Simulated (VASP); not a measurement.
Input:

```
CELL_PARAMETERS angstrom
      4.02065     2.00186     2.00186
      2.00186     4.02065     2.00186
      2.00186     2.00186     4.02065
ATOMIC_POSITIONS crystal
  Ni 0.00000 0.00000 0.00000
  Ni 0.50000 0.50000 0.50000
  O  0.25000 0.25000 0.25000
  O  0.75000 0.75000 0.75000
```
Starting moments (μB, in the order of the record's atoms Ni Ni O O): 1.4 -1.4 0.0 0.0.

Calculation: PBE GGA, VASP's PBE PAW potentials (set 64) (plane waves; VASP). Numerical set-up: 620 eV cut-off, 9×9×9 Γ-centred mesh, Gaussian smearing of 0.050 eV, potentials Ni O.

Energy and stress use the plane-wave basis of the starting cell.

The ions, cell shape and volume at an external pressure of 45.0 GPa are relaxed. Which structure does the run end with?

```
CELL_PARAMETERS angstrom
      3.96418     1.97299     1.97299
      1.97299     3.96418     1.97299
      1.97299     1.97299     3.96418
ATOMIC_POSITIONS crystal
  Ni 0.00000 0.00000 0.00000
  Ni 0.50000 0.50000 0.50000
  O  0.25000 0.25000 0.25000
  O  0.75000 0.75000 0.75000
```
Space group R-3m (166): with the antiferromagnetic order, the cell is slightly distorted from cubic rock salt. The cell ends with 0.00 μB, on the sites 1.24 -1.24 0.00 0.00 μB.

How do energy and volume change from the first to the last step?

The energy (σ→0) changes by +77.5 meV/atom and the volume by -4.1 %, in 3 ionic steps.

```json
[
 {"step": "1", "E(σ→0) (eV)": "-23.1398", "max force (eV/Å)": "0.000", "pressure (GPa)": "29.85", "volume (Å³)": "32.70"},
 {"step": "2", "E(σ→0) (eV)": "-22.0163", "max force (eV/Å)": "0.000", "pressure (GPa)": "76.66", "volume (Å³)": "29.18"},
 {"step": "3", "E(σ→0) (eV)": "-22.8299", "max force (eV/Å)": "0.000", "pressure (GPa)": "44.69", "volume (Å³)": "31.36"}
]
```

The compound is NiO in the rock salt, AFM-II order structure. This run relaxes it under an external pressure of 45 GPa. Symmetry was kept, so distortions that lower it aren't found.
